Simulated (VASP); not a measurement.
VASP ran on this input.

### INCAR
```
SYSTEM = Li
PREC = Accurate
ENCUT = 520
EDIFF = 1E-6
NELM = 100
ALGO = Normal
LREAL = .FALSE.
LASPH = .TRUE.
ISMEAR = 1
SIGMA = 0.1
GGA = PE
LWAVE = .FALSE.
LCHARG = .FALSE.
ISIF = 2
NBANDS = 1
```

POSCAR:
```
Li
1
   -1.7450000000     1.7450000000     1.7450000000
    1.7450000000    -1.7450000000     1.7450000000
    1.7450000000     1.7450000000    -1.7450000000
Li
1
Direct
  0.0000000000   0.0000000000   0.0000000000
```

KPOINTS:
```
Automatic mesh
0
Gamma
11 11 11
0 0 0
```

POTCAR, in this order: Li_sv (PBE.64 set). Program: vasp_std.

The run wrote:

standard output:
```
 POSCAR found type information on POSCAR Li
 POSCAR found :  1 types and       1 ions
 Reading from existing POTCAR
 Reading from existing POTCAR
 LDA part: xc-table for (Slater+PW92), standard interpolation

 -----------------------------------------------------------------------------
|                                                                             |
|     EEEEEEE  RRRRRR   RRRRRR   OOOOOOO  RRRRRR      ###     ###     ###     |
|     E        R     R  R     R  O     O  R     R     ###     ###     ###     |
|     E        R     R  R     R  O     O  R     R     ###     ###     ###     |
|     EEEEE    RRRRRR   RRRRRR   O     O  RRRRRR       #       #       #      |
|     E        R   R    R   R    O     O  R   R                               |
|     E        R    R   R    R   O     O  R    R      ###     ###     ###     |
|     EEEEEEE  R     R  R     R  OOOOOOO  R     R     ###     ###     ###     |
|                                                                             |
|     The number of bands is not sufficient to hold all electrons. I am       |
|     sorry, but this calculation does not make sense. If you want to         |
|     calculate only selected states, you need to set either EFERMI or        |
|     EREF. EREF specifies around which energy states are supposed to be      |
|     calculated.                                                             |
|     I found NBANDS = 1, NELECT = 3.                                         |
|                                                                             |
|       ---->  I REFUSE TO CONTINUE WITH THIS SICK JOB ... BYE!!! <----       |
|                                                                             |
 -----------------------------------------------------------------------------
```

Q: Read input and log: which fault does this run have?
A. Methfessel-Paxton smearing was used on a material with a gap
B. NELM is too small, so the electronic loop ends before EDIFF is met
C. NBANDS is too small to hold all electrons
D. molecular dynamics (IBRION = 0) was asked for without POTIM

A: C, NBANDS is too small to hold all electrons. VASP stops with an error: The number of bands is not sufficient to hold all electrons. I am sorry, but this calculation does not make sense. If you want to calculate only selected states, you need to set either EFERMI or EREF. EREF specifies around which energy states are supposed to be calculated. I found NBANDS = 1, NELECT = 3. ----> I REFUSE TO CONTINUE WITH THIS SICK JOB ... BYE!!! <----

To mend it, remove NBANDS.

The mended run (PBE GGA, plane waves, VASP's PBE PAW potentials (set 64)) converges, and its OSZICAR ends with
```
   1 F= -.19059810E+01 E0= -.19057238E+01  d E =-.771495E-03
```

The compound is Li in the bcc structure. The cell was not relaxed at this level.
